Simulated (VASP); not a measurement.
VASP runs on LiCl (rock salt) share one base input (PBE GGA, plane waves, VASP's PBE PAW potentials (set 64)) and change the settings named in each case.

INCAR:
```
! general
SYSTEM  =  LiCl
PREC    =  Accurate
ENCUT   =  520
LREAL   =  .False.   ! projection in real space or not
LASPH   =  .True.

! electronic loop
EDIFF   =  1E-6   ! SCF stop (eV)
NELM    =  100
ALGO    =  Normal

! smearing
ISMEAR  =  0   ! Gaussian
SIGMA   =  0.05   ! width (eV)

! functional
GGA     =  PE   ! PBE

! ions
ISIF    =  2   ! forces and stress, cell fixed

! output
LWAVE   =  .False.
LCHARG  =  .False.
```

**KPOINTS**
```
Automatic mesh
0
Gamma
8 8 8
0 0 0
```

**POSCAR**
```
LiCl
1
    0.0000000000     2.5060050000     2.6410970000
    2.5897710000     0.0000000000     2.6410970000
    2.5897710000     2.5060050000     0.0000000000
Li Cl
1 1
Direct
  0.0000000000   0.0000000000   0.0000000000
  0.4893200000   0.5106800000   0.5106800000
```

POTCAR, in this order: Li_sv Cl (PBE.64 set). Program: vasp_std.

| change | E(σ→0) (eV/atom) |
|---|---|
| base run | -3.6904 |
| POTCAR Li Cl (PBE.64 set) | -3.6844 |
| ENCUT = 800, POTCAR Li_sv Cl_h (PBE.64 set) | -3.6895 |
| ENCUT = 800 | -3.6891 |
 Energies of different potentials or functionals have different zeros.

Left out are runs that ran out of time, are held back, or changed the cell or the kind of run, fixed moments of cells without a moment, rows past the twelfth, gaps on odd meshes, pressures of charged cells and columns that move by less than the noise.

The compound is LiCl in the rock salt structure. The cell was not relaxed at this level, it is distorted from the ideal structure.
